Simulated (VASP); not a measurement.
# Si2Sn with optPBE-vdW: from relaxation to properties

Aim: relax Si2Sn, then compute properties on the relaxed cell. The steps: rough relaxation of the start cell, relaxing cell and atoms (optPBE-vdW), density, ELF and potential (optPBE-vdW), band structure (optPBE-vdW), density of states (optPBE-vdW) and vibrations at Γ (optPBE-vdW). The cell is invented: it takes the structure of a Materials Project entry for CaSi2 (space group 166 there), with some of its atoms replaced by other elements, volume scaled by an estimate. It may not be a known or stable phase. The atoms of the start are displaced at random from the sites of a R-3m cell.

Main program and level: VASP 6.6.1; optPBE-vdW; plane waves and PAW (Sn_d, Si); invented cell.

## 1. Starting point

Before any relaxation, the start is as follows. It takes space group P1 (No. 1, triclinic). The conventional cell has a = 3.908 Å, b = 3.908 Å, c = 5.829 Å, α = 70.41°, β = 70.41°, γ = 60.00°. Sn has 8 Si at 3.13 to 3.19 Å nearest. Nearest to Si lie 3 Si at 2.46 to 2.48 Å and 4 Sn at 3.13 to 3.18 Å. Nearest to Si lie 3 Si at 2.46 to 2.48 Å and 4 Sn at 3.13 to 3.19 Å. It derives from CaSi2. It takes the structure of a Materials Project entry for CaSi2 (space group 166 there), with some of its atoms replaced by other elements, volume scaled by an estimate. Farther neighbours are not listed.

As a file:

```
Sn Si
1.0
     1.95403    1.12816    5.37449
    -1.95403    1.12816    5.37449
     0.00000   -2.25632    5.37449
Sn Si
1 2
Direct
  0.00358 0.99581 0.00072
  0.79972 0.80764 0.80044
  0.19820 0.19833 0.19666
```

## 2. Rough relaxation of the start cell

The start is only an estimate, so a cheap relaxation brings it near a minimum before any careful run. optPBE-vdW pairs nonlocal correlation with a PBE-like exchange and tends to long distances. LUSE_VDW switches on a nonlocal correlation term for dispersion.

INCAR reads:

```
SYSTEM = Si2Sn
PREC = Normal
ENCUT = 400
EDIFF = 1E-05
NELM = 60
ISMEAR = -1
SIGMA = 0.05
LREAL = .FALSE.
ALGO = Fast
GGA = OR
AGGAC = 0
LUSE_VDW = .TRUE.
LASPH = .TRUE.
NBANDS = 17
LORBIT = 11
LWAVE = .FALSE.
LCHARG = .FALSE.
IBRION = 2
NSW = 40
ISIF = 3
EDIFFG = -0.04
```

POSCAR reads:

```
Si2Sn
1.0
    1.9540270000      1.1281580000      5.3744950000
   -1.9540270000      1.1281580000      5.3744950000
    0.0000000000     -2.2563160000      5.3744950000
Sn Si
1 2
Direct
    0.0035760000     -0.0041900000      0.0007190000
    0.7997160000      0.8076390000      0.8004440000
    0.1982000000      0.1983320000      0.1966620000
```

KPOINTS reads:

```
Automatic mesh
0
Gamma
5 5 5
0 0 0
```

The projector-augmented-wave data sets are Sn_d and Si (PBE family, release 64).

Launch:

```sh
> mpirun -np 1 vasp_std
```

The log of the run:

```text
[banner, memory and clock lines left out]
running    1 mpi-ranks, on    1 nodes
 distrk:  each k-point on    1 cores,    1 groups
 distr:  one band on    1 cores,    1 groups

 POSCAR found type information on POSCAR SnSi
 POSCAR found :  2 types and       3 ions
|                                                                             |
|               ----> ADVICE to this user running VASP <----                  |
|                                                                             |
|     You have switched on vdW-DFT.                                           |
|     This routine was written and supplied by Jiri Klimes. We recommend      |
|     that you carefully read and cite the following publications:            |
|       J. Klimes, D.R. Bowler, A. Michelides                                 |
|          J. Phys.: Cond Matt. 22 022201 (2010)                              |
|       J. Klimes, D.R. Bowler, A. Michelides                                 |
|          Phys. Rev. B. 83, 195131 (2011)                                    |
|     and references therein.                                                 |
|                                                                             |

|                                                                             |
|               ----> ADVICE to this user running VASP <----                  |
|                                                                             |
|     You enforced a specific xc type in the INCAR file but a different       |
|     [... a line on the potential file left out ...]
|     I HOPE YOU KNOW WHAT YOU ARE DOING!                                     |
|                                                                             |

 LDA part: xc-table for (Slater+PW92), standard interpolation
 POSCAR, INCAR and KPOINTS ok, starting setup
 FFT: planning ... GRIDC
 FFT: planning ... GRID_SOFT
 FFT: planning ... GRID
 WAVECAR not read
 entering main loop
       N       E                     dE             d eps       ncg     rms          rms(c)
DAV:   1     0.116935473433E+03    0.11694E+03   -0.90821E+03  2151   0.121E+03
DAV:   2     0.149284699138E+01   -0.11544E+03   -0.11311E+03  2378   0.294E+02
DAV:   3    -0.749511382325E+01   -0.89880E+01   -0.88807E+01  2845   0.804E+01
DAV:   4    -0.770792086051E+01   -0.21281E+00   -0.21253E+00  2565   0.131E+01
DAV:   5    -0.771587759923E+01   -0.79567E-02   -0.79557E-02  3067   0.234E+00    0.364E+00
RMM:   6    -0.749352488798E+01    0.22235E+00   -0.24542E-01  2286   0.276E+00    0.210E+00
RMM:   7    -0.748816990280E+01    0.53550E-02   -0.11989E-01  2159   0.136E+00    0.818E-01
RMM:   8    -0.749004707694E+01   -0.18772E-02   -0.18240E-02  2249   0.129E+00    0.116E-01
RMM:   9    -0.748976187754E+01    0.28520E-03   -0.46758E-03  2403   0.564E-01    0.744E-02
RMM:  10    -0.748986145595E+01   -0.99578E-04   -0.12867E-03  2523   0.284E-01    0.274E-02
RMM:  11    -0.748990410307E+01   -0.42647E-04   -0.50636E-04  2699   0.154E-01    0.206E-02
RMM:  12    -0.748990682220E+01   -0.27191E-05   -0.43767E-05  1912   0.532E-02
   1 F= -.74899068E+01 E0= -.74860601E+01  d E =-.748991E+01
 curvature:   0.00 expect dE= 0.000E+00 dE for cont linesearch  0.000E+00
 trial: gam= 0.00000 g(F)=  0.130E-02 g(S)=  0.106E+00 ort = 0.000E+00 (trialstep = 0.100E+01)
 search vector abs. value=  0.108E+00
 bond charge predicted
       N       E                     dE             d eps       ncg     rms          rms(c)
DAV:   1    -0.809294938432E+01   -0.60305E+00   -0.12872E+01  2786   0.427E+01    0.400E+00
RMM:   2    -0.765796888588E+01    0.43498E+00   -0.81198E-01  2362   0.103E+01    0.188E+00
RMM:   3    -0.754796388613E+01    0.11000E+00   -0.30688E-01  2240   0.594E+00    0.368E-01
RMM:   4    -0.754727117564E+01    0.69271E-03   -0.55911E-02  2648   0.180E+00    0.174E-01
RMM:   5    -0.754772436787E+01   -0.45319E-03   -0.70591E-03  2618   0.850E-01    0.700E-02
RMM:   6    -0.754785079568E+01   -0.12643E-03   -0.21257E-03  2755   0.454E-01    0.419E-02
RMM:   7    -0.754790759638E+01   -0.56801E-04   -0.87907E-04  2597   0.275E-01    0.130E-02
RMM:   8    -0.754792096191E+01   -0.13366E-04   -0.14161E-04  2081   0.895E-02    0.278E-03
RMM:   9    -0.754792235659E+01   -0.13947E-05   -0.13888E-05  1519   0.361E-02
   2 F= -.75479224E+01 E0= -.75422489E+01  d E =-.580155E-01
[...]
3 F= -.75479818E+01 E0= -.75422058E+01  d E =-.580750E-01
 curvature:  -0.51 expect dE=-0.265E-02 dE for cont linesearch -0.221E-05
 trial: gam= 0.04236 g(F)=  0.814E-03 g(S)=  0.443E-02 ort = 0.686E-03 (trialstep = 0.101E+01)
 search vector abs. value=  0.550E-02
 bond charge predicted
       N       E                     dE             d eps       ncg     rms          rms(c)
DAV:   1    -0.756396546261E+01   -0.15986E-01   -0.38252E-01  2759   0.689E+00    0.637E-01
RMM:   2    -0.755420927488E+01    0.97562E-02   -0.15560E-02  2267   0.147E+00    0.334E-01
RMM:   3    -0.755057511892E+01    0.36342E-02   -0.76431E-03  2276   0.987E-01    0.605E-02
RMM:   4    -0.755059744671E+01   -0.22328E-04   -0.15500E-03  2624   0.330E-01    0.207E-02
RMM:   5    -0.755062762582E+01   -0.30179E-04   -0.33712E-04  2845   0.163E-01    0.135E-02
RMM:   6    -0.755062896088E+01   -0.13351E-05   -0.35537E-05  1835   0.657E-02
   4 F= -.75506290E+01 E0= -.75441997E+01  d E =-.264715E-02
 trial-energy change:   -0.002647  1 .order   -0.002875   -0.005303   -0.000448
 step:   1.1417(harm=  1.0979)  dis= 0.00488  next Energy=    -7.550659 (dE=-0.268E-02)
 reached required accuracy - stopping structural energy minimisation
```

Wall time 4 min (1 MPI rank of AMD EPYC 7R43, shared host); peak memory 0.35 GiB.

The logs omit lines about the potential files and the build; timing stands in the text.

From OUTCAR (step 2):

```text
ion  position               nearest neighbor table
   1  0.004  0.996  0.001-   2 3.13   3 3.13   2 3.14   3 3.15   3 3.15   2 3.17   2 3.18   3 3.19

  LATTYP: Found a trigonal (rhomboedric) cell.
 ALAT       =     5.8289071441
 COS(alpha) =     0.7752411287

 Subroutine GETGRP returns: Found  1 space group operations
 (whereof  1 operations were pure point group operations)

The static configuration has the point symmetry C_1 .

 Found     63 irreducible k-points:

   k-points           NKPTS =     63   k-points in BZ     NKDIM =     63   number of bands    NBANDS=     17

   dimension x,y,z NGX =    30 NGY =   30 NGZ =   30
   dimension x,y,z NGXF=    60 NGYF=   60 NGZF=   60

   ENCUT  =  400.0 eV  29.40 Ry    5.42 a.u.   9.51  9.51  9.51*2*pi/ulx,y,z

   NELECT =      22.0000    total number of electrons

 k-points in reciprocal lattice and weights: Automatic mesh
   0.00000000  0.00000000  0.00000000       0.008
   0.20000000 -0.00000000  0.00000000       0.016
  -0.00000000  0.20000000  0.00000000       0.016
   0.00000000  0.00000000  0.20000000       0.016
   0.40000000  0.00000000  0.00000000       0.016
   0.00000000  0.40000000  0.00000000       0.016
   0.00000000  0.00000000  0.40000000       0.016
   0.20000000  0.20000000  0.00000000       0.016
  -0.20000000  0.00000000 -0.20000000       0.016
[...]
0.40000000 -0.40000000  0.40000000       0.016
   0.40000000  0.40000000 -0.40000000       0.016

 average (electrostatic) potential at core
       1-100.3973       2 -82.8717       3 -82.8717

 E-fermi :   6.9769

 k-point     1 :       0.0000    0.0000    0.0000
  band No.  band energies     occupation
    ...
      6      -4.9875      2.00000
      7      -0.1914      2.00000
      8       1.0827      2.00000
      9       6.3543      1.99999
     10       6.3633      1.99999
     11       8.5290      0.00000
     12      10.0050      0.00000
     13      10.0315      0.00000
     14      10.0524      0.00000
     15      10.0639      0.00000
    ...

 k-point     2 :       0.2000   -0.0000    0.0000
  band No.  band energies     occupation
    ...
      7       0.0441      2.00000
      8       1.8045      2.00000
      9       3.5113      2.00000
     10       5.6343      2.00000
     11       6.8423      1.87333
     12       8.7756      0.00000
     13       9.0312      0.00000
     14      10.9155      0.00000
     15      11.6080      0.00000
     16      11.6477      0.00000
    ...

 k-point     3 :      -0.0000    0.2000    0.0000
  band No.  band energies     occupation
    ...
      7       0.0538      2.00000
      8       1.7944      2.00000
      9       3.5205      2.00000
     10       5.6225      2.00000
     11       6.8760      1.76537
     12       8.7555      0.00000
     13       9.0042      0.00000
     14      10.8907      0.00000
     15      11.6190      0.00000
     16      11.6461      0.00000
    ...

Total vdW correction in eV:      3.4882171

  Total       -0.0109254     -0.0169803      0.0791348     -0.0126917     -0.0020046      0.0103633
  in kB       -0.2586483     -0.4019926      1.8734419     -0.3004644     -0.0474574      0.2453412
  external PRESSURE =       0.4042670 kB  Pullay stress =       0.0000000 kB

  energy-cutoff  :      400.00
  volume of cell :       67.68
      direct lattice vectors                 reciprocal lattice vectors
     1.888536766  1.096742083  5.442632493     0.263966460  0.152164314  0.061478453
    -1.899353941  1.094093852  5.447171776    -0.264032854  0.152533512  0.060879699
    -0.007702040 -2.186122884  5.443906802     0.000286536 -0.304753690  0.061311335

 POSITION                                       TOTAL-FORCE (eV/Angst)
 -----------------------------------------------------------------------------------
     -1.88568      1.09220      5.44806        -0.002541      0.000858      0.000755
     -0.02321      0.00919     13.10515         0.000309      0.000166      0.029737
     -0.00954      0.00575      3.23365         0.002232     -0.001023     -0.030493
 -----------------------------------------------------------------------------------
    total drift:                                0.011175     -0.003745     -0.003005

  FREE ENERGIE OF THE ION-ELECTRON SYSTEM (eV)
  ---------------------------------------------------
  free  energy   TOTEN  =        -7.5506289609 eV

  energy  without entropy=       -7.5377704493  energy(sigma->0) =       -7.54419971

Total vdW correction in eV:      3.4881442

 reached required accuracy - stopping structural energy minimisation

 total charge
# of ion       s       p       d       tot
------------------------------------------
    1        1.337   0.793   9.980  12.111
    2        0.791   0.838   0.000   1.628
    3        0.791   0.838   0.000   1.629
--------------------------------------------------
tot          2.919   2.469   9.980  15.368

[... 3 further parts left out ...]
```

The k-mesh is coarse for a metal. This relaxation is a rough one on cheap settings, only to bring the start near its minimum. The PAW data sets were made with PBE, which is usual practice but a small mismatch for other functionals.

Step by step:

| step | energy less that of the first step (eV) | largest force (eV/Å) | pressure (GPa) | volume (Å³) |
| --- | --- | --- | --- | --- |
| 1 | 0.0000 | 0.1210 | -2.52 | 71.09 |
| 2 | -0.0580 | 0.0915 | 0.39 | 67.30 |
| 3 | -0.0581 | 0.0938 | 0.46 | 67.20 |
| 4 | -0.0607 | 0.0306 | 0.04 | 67.68 |

| cell as run | before | after | change |
| --- | --- | --- | --- |
| a (Å) | 5.829 | 5.864 | +0.6 % |
| b (Å) | 5.829 | 5.872 | +0.7 % |
| c (Å) | 5.829 | 5.866 | +0.6 % |
| α (°) | 39.17 | 37.64 | -3.9 % |
| β (°) | 39.17 | 37.71 | -3.7 % |
| γ (°) | 39.17 | 37.66 | -3.9 % |
| volume (Å³/atom) | 23.70 | 22.56 | -4.8 % |

Final coordinates:

```xyz
3
Lattice="1.8885 1.0967 5.4426 -1.8994 1.0941 5.4472 -0.0077 -2.1861 5.4439" Properties=species:S:1:pos:R:3 pbc="T T T"
Sn    0.0137   -0.0019    0.0009
Si   -0.0232    0.0092   13.1051
Si   -0.0095    0.0058    3.2337
```

This step gave:

```
electrons                              : 22
bands                                  : 17
irreducible k-points                   : 63
symmetry operations                    : 1
free energy (TOTEN)                    : -7.551 eV
energy at zero smearing                : -7.544 eV
Fermi energy                           : 6.977 eV
pressure                               : 0.04043 GPa
metallic, judged on the points sampled : yes
SCF cycles over all ionic steps        : 31
```

It ends with a largest force of 0.031 eV/Å and a pressure of 0.04 GPa.

(Part 1 of 3 ends here.)

[Lines on the potential files, build, host, timing and source positions are cut from VASP's logs without a mark.]

[Logs are printed without paths, hosts, clocks, repeated set-up lines and the standing remarks that a program may print on its own settings, such as how far it seeks lower states.]

[Hosts, paths, dates, database ids (printed as entryN), source tags and the programs' standing remarks are cut or masked in the printed files.]

[A measured line is paired with the nearest computed mode of its activity, which favours agreement.]

[In band tables of VASP the shares of atoms and orbitals are scaled to a sum of 1 inside the atoms' spheres.]
